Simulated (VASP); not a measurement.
Cost and result of VASP (PAW) for the bulk modulus of CuAu (L1_0). Static lattice, third-order Birch-Murnaghan fit over five volumes. The r2SCAN run ended in a much flatter cell (a = 2.89 Å, c = 3.49 Å) than the others (SCAN: 2.78 and 3.69 Å), so its bulk modulus belongs to a different cell shape and isn't a like-for-like comparison of functionals. The cost counts the five points of the equation of state, all on the same mesh and cut-off. The PBE run needed only 131 SCF iterations in all, against 276 for LDA and 275 for PBEsol, so their factor of about 2 reflects the iteration count, not a dearer functional. With PBE it took about 4 core-minutes. Costs are core time on shared hosts, one run each; read them as rough ratios.

```tsv
level	k-mesh	cut-off (eV)	bulk modulus (GPa)	cost over PBE
PBE	13×13×10	520	140	reference
LDA	13×13×10	520	(withheld)	about 2 times
PBEsol	13×13×10	520	171	about 2 times
r2SCAN	13×13×10	520	157	about 6 times
SCAN	13×13×10	520	(withheld)	(withheld)
```

Task: Complete the blanks.

Result: 
- LDA, bulk modulus (GPa): 188
- SCAN, bulk modulus (GPa): 165
- SCAN, cost over PBE: about 8 times

Left out are levels that failed, ran on another kind of processor or have no fit band path; at most nine are shown.

The compound is CuAu in the L1_0 structure.
